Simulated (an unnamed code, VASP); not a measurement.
# Cross-check of LuNiO2 (infinite layer prototype) between VASP and the unnamed code, part 2 of 2

Aim: how closely do two programs agree when they are given the same cell, functional and k mesh? The cell is invented: As first built, before any earlier steps moved the atoms or strained the cell (in the runner's words): infinite layer prototype, lattice guessed from radii. It may not be a known or stable phase. The two relaxations start from unlike cells of this crystal (the structure described is the unnamed code's start), so only their ends are compared.

VASP 6.6.1 and the unnamed code.

So far: Starting point; the unnamed code: relaxation of cell and atoms, PBEsol, DFT+U.

## (3) VASP: relaxation of cell and atoms, PBEsol, DFT+U

Level of this step: PBEsol, DFT+U (Ni d 5.4 eV), spin-polarised from a ferromagnetic start, 4f electrons in the core; plane waves and PAW (Lu_3, Ni, O); invented cell (VASP).

Its own start cell and the same functional, mesh and smearing now go to VASP, with its own data sets.

Lines of VASP's logs that name or quote its potential files are left out.

INCAR

```
SYSTEM = LuNiO2
PREC = Accurate
ENCUT = 600
EDIFF = 1E-07
NELM = 200
ISMEAR = -1
SIGMA = 0.05
LREAL = .FALSE.
ALGO = Normal
GGA = PS
NBANDS = 24
ISPIN = 2
MAGMOM = -0 0.83 0.02 0.02
LDAU = .TRUE.
LDAUTYPE = 2
LDAUL = -1 2 -1
LDAUU = 0 5.4 0
LDAUJ = 0 0 0
LDAUPRINT = 1
LASPH = .TRUE.
LMAXMIX = 4
LORBIT = 11
LWAVE = .FALSE.
LCHARG = .FALSE.
ISIF = 3
IBRION = 2
NSW = 80
EDIFFG = -0.005
GGA_COMPAT = .FALSE.
NELMIN = 4
KPAR = 2
```

POSCAR

```
LuNiO2
1.0
    3.7701959277      0.0000000000      0.0000000000
    0.0000000000      3.7701959277      0.0000000000
    0.0000000000      0.0000000000      2.9623394864
Lu Ni O
1 1 2
Direct
    0.5000000000      0.5000000000      0.5000000000
    0.0000000000      0.0000000000      0.0000000000
    0.5000000000      0.0000000000      0.0000000000
    0.0000000000      0.5000000000      0.0000000000
```

KPOINTS

```
Automatic mesh
0
Gamma
6 6 7
0 0 0
```

Potentials, in the order of the species: Lu_3, Ni and O (PBE family, release 64).

Started as:

```bash
$ mpirun -np 2 vasp_std
```

Numbers of over 12 decimals in the logs are rounded to 6 here.

Output:

```text
[banner, memory and clock lines left out]
running    2 mpi-ranks, on    1 nodes
 distrk:  each k-point on    1 cores,    2 groups
 distr:  one band on    1 cores,    1 groups

 POSCAR found type information on POSCAR LuNiO
 POSCAR found :  3 types and       4 ions
|                                                                             |
|               ----> ADVICE to this user running VASP <----                  |
|                                                                             |
|     You enforced a specific xc type in the INCAR file but a different       |
|     [... a line on the potential file left out ...]
|     I HOPE YOU KNOW WHAT YOU ARE DOING!                                     |
|                                                                             |

 LDA part: xc-table for (Slater+PW92), standard interpolation
 POSCAR, INCAR and KPOINTS ok, starting setup
 FFT: planning ... GRIDC
 FFT: planning ... GRID_SOFT
 FFT: planning ... GRID
 WAVECAR not read
 entering main loop
       N       E                     dE             d eps       ncg     rms          rms(c)
DAV:   1     0.220667746962E+03    0.22067E+03   -0.14908E+04  5320   0.180E+03
DAV:   2    -0.110573319580E+02   -0.23173E+03   -0.21189E+03  6064   0.569E+02
DAV:   3    -0.296496360305E+02   -0.18592E+02   -0.18225E+02  5952   0.151E+02
DAV:   4    -0.298905779635E+02   -0.24094E+00   -0.24050E+00  5528   0.129E+01
DAV:   5    -0.298952260326E+02   -0.46481E-02   -0.46469E-02  4848   0.176E+00    0.291E+01
DAV:   6    -0.285833016386E+02    0.13119E+01   -0.15218E+01  6648   0.616E+01    0.254E+01
DAV:   7    -0.280340999651E+02    0.54920E+00   -0.52667E+00  6120   0.533E+01    0.163E+01
DAV:   8    -0.280522722249E+02   -0.18172E-01   -0.86682E-01  5848   0.129E+01    0.831E+00
DAV:   9    -0.280626685159E+02   -0.10396E-01   -0.88876E-02  7064   0.438E+00    0.159E+00
DAV:  10    -0.280673940921E+02   -0.47256E-02   -0.15353E-02  5448   0.201E+00    0.980E-01
DAV:  11    -0.280670487979E+02    0.34529E-03   -0.33025E-03  6552   0.892E-01    0.561E-01
DAV:  12    -0.280672938033E+02   -0.24501E-03   -0.10011E-03  6288   0.480E-01    0.136E-01
DAV:  13    -0.280674239946E+02   -0.13019E-03   -0.30387E-04  5320   0.366E-01    0.104E-01
DAV:  14    -0.280674395040E+02   -0.15509E-04   -0.58872E-05  5936   0.700E-02    0.401E-02
DAV:  15    -0.280674441844E+02   -0.46803E-05   -0.10109E-05  5784   0.338E-02    0.809E-03
DAV:  16    -0.280674447318E+02   -0.54740E-06   -0.15023E-06  5776   0.121E-02    0.286E-03
DAV:  17    -0.280674447829E+02   -0.51122E-07   -0.20125E-07  3296   0.463E-03
   1 F= -.28067445E+02 E0= -.28065193E+02  d E =-.280674E+02  mag=     0.9026
 curvature:   0.00 expect dE= 0.000E+00 dE for cont linesearch  0.000E+00
 trial: gam= 0.00000 g(F)=  0.000E+00 g(S)=  0.266E-04 ort = 0.000E+00 (trialstep = 0.100E+01)
 search vector abs. value=  0.266E-04
 bond charge predicted
       N       E                     dE             d eps       ncg     rms          rms(c)
DAV:   1    -0.280676809258E+02   -0.23619E-03   -0.41301E-03  5400   0.101E+00    0.150E-01
DAV:   2    -0.280675464561E+02    0.13447E-03   -0.18511E-03  6160   0.701E-01    0.133E-01
DAV:   3    -0.280674533121E+02    0.93144E-04   -0.43344E-04  6320   0.420E-01    0.461E-02
DAV:   4    -0.280674433379E+02    0.99741E-05   -0.15212E-05  6792   0.685E-02    0.223E-02
DAV:   5    -0.280674399910E+02    0.33469E-05   -0.51818E-06  6560   0.453E-02    0.114E-02
DAV:   6    -0.280674397852E+02    0.20577E-06   -0.91699E-07  5440   0.164E-02    0.584E-03
DAV:   7    -0.280674396986E+02    0.86582E-07   -0.39964E-07  5024   0.672E-03
   2 F= -.28067440E+02 E0= -.28065166E+02  d E =0.508426E-05  mag=     0.9028
 trial-energy change:    0.000005  1 .order    0.000002   -0.000027    0.000031
 step:   0.3897(harm=  0.4625)  dis= 0.00000  next Energy=   -28.067450 (dE=-0.500E-05)
 bond charge predicted
       N       E                     dE             d eps       ncg     rms          rms(c)
DAV:   1    -0.280675376215E+02   -0.97836E-04   -0.15355E-03  5376   0.619E-01    0.917E-02
DAV:   2    -0.280674880693E+02    0.49552E-04   -0.69123E-04  6176   0.428E-01    0.808E-02
DAV:   3    -0.280674531302E+02    0.34939E-04   -0.16185E-04  6256   0.258E-01    0.283E-02
DAV:   4    -0.280674495871E+02    0.35431E-05   -0.57242E-06  6912   0.416E-02    0.135E-02
DAV:   5    -0.280674486087E+02    0.97838E-06   -0.19240E-06  6528   0.277E-02    0.687E-03
DAV:   6    -0.280674485925E+02    0.16222E-07   -0.32278E-07  4120   0.998E-03
   3 F= -.28067449E+02 E0= -.28065189E+02  d E =-.380964E-05  mag=     0.9027
 curvature:  -0.23 expect dE=-0.122E-06 dE for cont linesearch -0.119E-06
 trial: gam= 0.00000 g(F)=  0.000E+00 g(S)=  0.539E-06 ort =-0.373E-05 (trialstep = 0.878E+00)
 search vector abs. value=  0.539E-06
 reached required accuracy - stopping structural energy minimisation
```

OUTCAR, selected parts (step 3):

```text
ion  position               nearest neighbor table
   1  0.500  0.500  0.500-   3 2.40   4 2.40   3 2.40   4 2.40   3 2.40   3 2.40   4 2.40   4 2.40
                             2 3.05   2 3.05   2 3.05   2 3.05   2 3.05   2 3.05   2 3.05   2 3.05
   2  0.000  0.000  0.000-   3 1.89   4 1.89   4 1.89   3 1.89   1 3.05   1 3.05   1 3.05   1 3.05
                             1 3.05   1 3.05   1 3.05   1 3.05
   3  0.500  0.000  0.000-   2 1.89   2 1.89   1 2.40   1 2.40   1 2.40   1 2.40
   4  0.000  0.500  0.000-   2 1.89   2 1.89   1 2.40   1 2.40   1 2.40   1 2.40

  LATTYP: Found a simple tetragonal cell.
 ALAT       =     3.7701959277
 C/A-ratio  =     0.7857256077

 Subroutine GETGRP returns: Found 16 space group operations
 (whereof 16 operations were pure point group operations)

The static configuration has the point symmetry D_4h.

 Found     40 irreducible k-points:

   k-points           NKPTS =     40   k-points in BZ     NKDIM =     40   number of bands    NBANDS=     24

   dimension x,y,z NGX =    30 NGY =   30 NGZ =   24
   dimension x,y,z NGXF=    60 NGYF=   60 NGZF=   48

   ENCUT  =  600.0 eV  44.10 Ry    6.64 a.u.   7.53  7.53  5.92*2*pi/ulx,y,z

   NELECT =      31.0000    total number of electrons

 k-points in reciprocal lattice and weights: Automatic mesh
   0.00000000  0.00000000  0.00000000       0.004
   0.16666667  0.00000000  0.00000000       0.016
   0.33333333  0.00000000  0.00000000       0.016
   0.50000000  0.00000000  0.00000000       0.008
   0.16666667  0.16666667  0.00000000       0.016
   0.33333333  0.16666667  0.00000000       0.032
   0.50000000  0.16666667  0.00000000       0.016
   0.33333333  0.33333333  0.00000000       0.016
   0.50000000  0.33333333  0.00000000       0.016
[...]
0.50000000  0.33333333  0.42857143       0.032
   0.50000000  0.50000000  0.42857143       0.008

atom =   2  type =  2  l = 2

 onsite density matrix

spin component  1

  0.9814  0.0000  0.0000  0.0000  0.0000
  0.0000  0.9597 -0.0000  0.0000  0.0000
  0.0000 -0.0000  0.8988  0.0000  0.0000
  0.0000  0.0000  0.0000  0.9597  0.0000
  0.0000  0.0000  0.0000  0.0000  1.0321

spin component  2

  0.9779  0.0000  0.0000  0.0000 -0.0000
  0.0000  0.9524 -0.0000  0.0000 -0.0000
  0.0000 -0.0000  0.8507 -0.0000  0.0000
  0.0000  0.0000 -0.0000  0.9524 -0.0000
 -0.0000 -0.0000  0.0000 -0.0000  0.2124

 occupancies and eigenvectors

  o =  0.2124  v =  0.0000  0.0000  0.0000  0.0000  0.0000  0.0000  0.0000 -0.0000 -0.0000  1.0000      0.0000  0.0000  0.0000  0.0000  0.0000  0.0000  0.0000  0.0000  0.0000  0.0000
  o =  0.8507  v =  0.0000  0.0000  0.0000  0.0000  0.0000  0.0000 -0.0000  1.0000 -0.0000  0.0000      0.0000  0.0000  0.0000  0.0000  0.0000  0.0000  0.0000  0.0000  0.0000  0.0000
  o =  0.8988  v =  0.0000  0.0000  1.0000 -0.0000 -0.0000  0.0000  0.0000  0.0000  0.0000  0.0000      0.0000  0.0000  0.0000  0.0000  0.0000  0.0000  0.0000  0.0000  0.0000  0.0000
  o =  0.9524  v =  0.0000  0.0000  0.0000  0.0000  0.0000  0.0000 -0.0531 -0.0000  0.9986 -0.0000      0.0000  0.0000  0.0000  0.0000  0.0000  0.0000  0.0000  0.0000  0.0000  0.0000
  o =  0.9524  v =  0.0000  0.0000  0.0000  0.0000  0.0000  0.0000 -0.9986 -0.0000 -0.0531  0.0000      0.0000  0.0000  0.0000  0.0000  0.0000  0.0000  0.0000  0.0000  0.0000  0.0000
  o =  0.9597  v =  0.0000  0.4372 -0.0000 -0.8994  0.0000  0.0000  0.0000  0.0000  0.0000  0.0000      0.0000  0.0000  0.0000  0.0000  0.0000  0.0000  0.0000  0.0000  0.0000  0.0000
  o =  0.9597  v =  0.0000  0.8994 -0.0000  0.4372 -0.0000  0.0000  0.0000  0.0000  0.0000  0.0000      0.0000  0.0000  0.0000  0.0000  0.0000  0.0000  0.0000  0.0000  0.0000  0.0000
  o =  0.9779  v =  0.0000  0.0000  0.0000  0.0000  0.0000  1.0000  0.0000  0.0000  0.0000  0.0000      0.0000  0.0000  0.0000  0.0000  0.0000  0.0000  0.0000  0.0000  0.0000  0.0000
  o =  0.9814  v =  1.0000  0.0000  0.0000  0.0000  0.0000  0.0000  0.0000  0.0000  0.0000  0.0000      0.0000  0.0000  0.0000  0.0000  0.0000  0.0000  0.0000  0.0000  0.0000  0.0000
  o =  1.0321  v =  0.0000  0.0000  0.0000  0.0000  1.0000  0.0000  0.0000  0.0000  0.0000  0.0000      0.0000  0.0000  0.0000  0.0000  0.0000  0.0000  0.0000  0.0000  0.0000  0.0000

 average (electrostatic) potential at core
       1 -28.6744       2 -83.0629       3 -69.3928       4 -69.3928

 E-fermi :   7.2463

 spin component 1
 k-point     1 :       0.0000    0.0000    0.0000
  band No.  band energies     occupation
    ...
     13       3.3579      1.00000
     14       3.6085      1.00000
     15       3.7921      1.00000
     16       3.7921      1.00000
     17       6.2230      1.00000
     18       8.4635      0.00000
     19      10.6350      0.00000
     20      10.7782      0.00000
     21      12.2894      0.00000
     22      12.2894      0.00000
    ...

 k-point     2 :       0.1667    0.0000    0.0000
  band No.  band energies     occupation
    ...
     13       3.8034      1.00000
     14       3.9581      1.00000
     15       4.0546      1.00000
     16       4.5081      1.00000
     17       6.6365      0.99999
     18       9.1745      0.00000
     19      10.7646      0.00000
     20      10.8757      0.00000
     21      12.2849      0.00000
     22      12.8143      0.00000
    ...

 k-point     3 :       0.3333    0.0000    0.0000
  band No.  band energies     occupation
    ...
     12       3.0996      1.00000
     13       3.8263      1.00000
     14       4.5623      1.00000
     15       4.5785      1.00000
     16       5.1868      1.00000
     17       7.3860      0.05761
     18      10.1418      0.00000
     19      10.7440      0.00000
     20      11.5043      0.00000
     21      12.2756      0.00000
    ...

 k-point     4 :       0.5000    0.0000    0.0000
  band No.  band energies     occupation
    ...
     12       3.2048      1.00000
     13       3.8378      1.00000
     14       4.7426      1.00000
     15       4.7893      1.00000
     16       5.4563      1.00000
     17       7.7700      0.00003
     18      10.3645      0.00000
     19      10.7364      0.00000
     20      11.9319      0.00000
     21      12.2709      0.00000
    ...

 k-point     5 :       0.1667    0.1667    0.0000
  band No.  band energies     occupation
    ...
     13       3.7034      1.00000
     14       4.2395      1.00000
     15       4.5837      1.00000
     16       4.9858      1.00000
     17       6.9919      0.99387
     18       9.7276      0.00000
     19      10.8009      0.00000
     20      11.1389      0.00000
     21      12.7712      0.00000
     22      12.8692      0.00000
    ...

 k-point     6 :       0.3333    0.1667    0.0000
  band No.  band energies     occupation
    ...
     12       3.0988      1.00000
     13       4.2426      1.00000
     14       4.3069      1.00000
     15       5.1231      1.00000
     16       5.6556      1.00000
     17       7.7150      0.00008
     18      10.6606      0.00000
     19      10.8933      0.00000
     20      11.7486      0.00000
     21      12.8289      0.00000
    ...

  Total       -0.0042897     -0.0042897     -0.0028139      0.0000000      0.0000000      0.0000000
  in kB       -0.1631622     -0.1631622     -0.1070303      0.0000000      0.0000000      0.0000000
  external PRESSURE =      -0.1444516 kB  Pullay stress =       0.0000000 kB

  energy-cutoff  :      600.00
  volume of cell :       42.12
      direct lattice vectors                 reciprocal lattice vectors
     3.770764499  0.000000000  0.000000000     0.265198211  0.000000000  0.000000000
     0.000000000  3.770764499  0.000000000     0.000000000  0.265198211  0.000000000
     0.000000000  0.000000000  2.962506112     0.000000000 -0.000000000  0.337552046

 POSITION                                       TOTAL-FORCE (eV/Angst)
 -----------------------------------------------------------------------------------
      1.88538      1.88538      1.48125         0.000000      0.000000      0.000000
      0.00000      0.00000      0.00000         0.000000      0.000000      0.000000
      1.88538      0.00000      0.00000         0.000000      0.000000      0.000000
      0.00000      1.88538      0.00000         0.000000      0.000000      0.000000
 -----------------------------------------------------------------------------------
    total drift:                                0.000000     -0.000000      0.000000

  FREE ENERGIE OF THE ION-ELECTRON SYSTEM (eV)
  ---------------------------------------------------
  free  energy   TOTEN  =       -28.0674485925 eV

  energy  without entropy=      -28.0629289208  energy(sigma->0) =      -28.06518876

 reached required accuracy - stopping structural energy minimisation

 total charge
# of ion       s       p       d       tot
------------------------------------------
    1        0.327   6.662   1.082   8.071
    2        0.436   0.569   8.734   9.739
    3        1.542   3.494   0.000   5.036
    4        1.542   3.494   0.000   5.036
--------------------------------------------------
tot          3.848  14.218   9.816  27.882

 magnetization (x)
# of ion       s       p       d       tot
------------------------------------------
    1       -0.001  -0.003  -0.010  -0.014
    2        0.010   0.010   0.884   0.905
    3        0.008   0.012   0.000   0.020
    4        0.008   0.012   0.000   0.020
--------------------------------------------------
tot          0.024   0.032   0.874   0.930

[... 6 further parts left out ...]
```

CONTCAR:

```
LuNiO2
   1.00000000000000
     3.7707644989564071    0.0000000000000000    0.0000000000000000
     0.0000000000000000    3.7707644989564071    0.0000000000000000
     0.0000000000000000    0.0000000000000000    2.9625061123953462
  Lu              Ni              O
     1     1     2
Direct
     0.5000000000000000    0.5000000000000000    0.5000000000000000
     0.0000000000000000    0.0000000000000000    0.0000000000000000
     0.5000000000000000    0.0000000000000000    0.0000000000000000
     0.0000000000000000    0.5000000000000000    0.0000000000000000
```

The data set Lu_3 holds the 4f electrons frozen in the core, so no f bands or f moments appear. The run keeps the 16 symmetry operations of its start, so it cannot find a distortion of lower symmetry.

## (4) Differences

Known differences besides the potentials themselves: VASP starts from the moments at which the unnamed code ended; U acts on the PAW sphere in VASP and on atomic orbitals in the unnamed code, so only states and trends compare; the data sets hold 55 valence electrons in the unnamed code (on its default PAW (the set named soft_2) files) and 31 in VASP; the cutoff is 420 eV in the unnamed code and 600 eV in VASP; the unnamed code makes its cores anew for this functional, VASP keeps those of its PBE data sets; site moments are counted in spheres of each program's own size. Total energies have different zeros and are not compared.

Both answers:

| quantity | unnamed code | VASP | difference |
| --- | --- | --- | --- |
| volume (Å³) | 44.13 | 42.12 | +4.77 % |
| edge a after relaxation, in the typed setting (Å) | 3.841 | 3.771 | +1.86 % |
| edge c after relaxation, in the typed setting (Å) | 2.991 | 2.962 | +0.97 % |
| total moment (μB) | 0.89 | 0.90 | -0.02 |
| moment on Ni2 (μB) | 0.83 | 0.91 | -0.08 |

## (5) What came out

| Item | Value |
| --- | --- |
| difference in volume (relaxation of cell and atoms, PBEsol, DFT+U) | 4.8 % |

**Reading.** The difference in volume is 4.8 % (relaxation of cell and atoms, PBEsol, DFT+U). The data sets hold unlike numbers of valence electrons (55 in the unnamed code and 31 in VASP), so part of the differences may come from the potentials. The two walks of the relaxation of cell and atoms, PBEsol, DFT+U pair probably ended in different structures or states, so their differences don't measure the programs' agreement. What causes the difference of the relaxation of cell and atoms, PBEsol, DFT+U pair stays open here. How closely two codes agree says nothing of how well the functional describes the real material.

[Lines on the potential files, build, host, timing and source positions are cut from VASP's logs without a mark.]

[Logs are printed without paths, hosts, clocks, repeated set-up lines and the standing remarks that a program may print on its own settings, such as how far it seeks lower states.]

[Hosts, paths, dates, database ids (printed as entryN), source tags and the programs' standing remarks are cut or masked in the printed files.]

[VASP runs that did not converge can be left out without a line of their own.]
